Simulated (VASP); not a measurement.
Level of theory: LDA (Ceperley-Alder, Perdew-Zunger), VASP's LDA PAW potentials (set 64) (plane waves; VASP).

VASP input:

### POSCAR
```
K2S
1
    0.0000000000     3.6013752382     3.6013752382
    3.6013752382     0.0000000000     3.6013752382
    3.6013752382     3.6013752382     0.0000000000
K S
2 1
Direct
  0.7500000000   0.7500000000   0.7500000000
  0.2500000000   0.2500000000   0.2500000000
  0.0000000000   0.0000000000   0.0000000000
```

**KPOINTS**
```
Regular mesh
0
G
  5 5 5
```

### INCAR
```
SYSTEM=K2S
PREC=Accurate; ENCUT=400; LREAL=.FALSE.
LASPH=.TRUE.
EDIFF=1E-8; NELM=100; ALGO=Normal
ISMEAR=0; SIGMA=0.01
LWAVE=.FALSE.; LCHARG=.FALSE.
LEPSILON=.TRUE.
```

POTCAR, in this order: K_sv S (LDA.64 set). Program: vasp_std.

Output

### OUTCAR
```


 HEAD OF MICROSCOPIC STATIC DIELECTRIC TENSOR (INDEPENDENT PARTICLE, excluding Hartree and local field effects)
 ------------------------------------------------------
           3.783146     0.000000    -0.000000
           0.000000     3.783146    -0.000000
           0.000000     0.000000     3.783146
 ------------------------------------------------------

 MACROSCOPIC STATIC DIELECTRIC TENSOR (including local field effects in DFT)
 ------------------------------------------------------
           3.245693    -0.000000     0.000000
          -0.000000     3.245693     0.000000
          -0.000000    -0.000000     3.245693
 ------------------------------------------------------

 PIEZOELECTRIC TENSOR (including local field effects)  for field in x, y, z        (e  Angst)
          XX          YY          ZZ          XY          YZ          ZX
  --------------------------------------------------------------------------------
  x     0.00000     0.00000     0.00000     0.00000     0.00000     0.00000
  y     0.00000     0.00000     0.00000     0.00000     0.00000     0.00000
  z     0.00000     0.00000     0.00000     0.00000     0.00000     0.00000

 PIEZOELECTRIC TENSOR (including local field effects)  for field in x, y, z        (C/m^2)
          XX          YY          ZZ          XY          YZ          ZX
  --------------------------------------------------------------------------------
  x     0.00000     0.00000     0.00000     0.00000     0.00000     0.00000
  y     0.00000     0.00000     0.00000     0.00000     0.00000     0.00000
  z     0.00000     0.00000     0.00000     0.00000     0.00000     0.00000

 BORN EFFECTIVE CHARGES (including local field effects) (in |e|, cummulative output)
 ---------------------------------------------------------------------------------
 ion    1
    1     0.95073     0.00000     0.00000
    2     0.00000     0.95073     0.00000
    3     0.00000     0.00000     0.95073
 ion    2
    1     0.95073     0.00000     0.00000
    2     0.00000     0.95073     0.00000
    3     0.00000     0.00000     0.95073
 ion    3
    1    -1.90147     0.00000     0.00000
    2    -0.00000    -1.90147     0.00000
    3     0.00000     0.00000    -1.90147
```
(Selected blocks of OUTCAR.)

The dielectric response may not be converged in the k-mesh; for small gaps it tends to come out too large.

The structure comes from a computed database's K2S entry (Fm-3m); how it stands against other phases isn't given here. It was relaxed first, which changed the volume by -8 %.
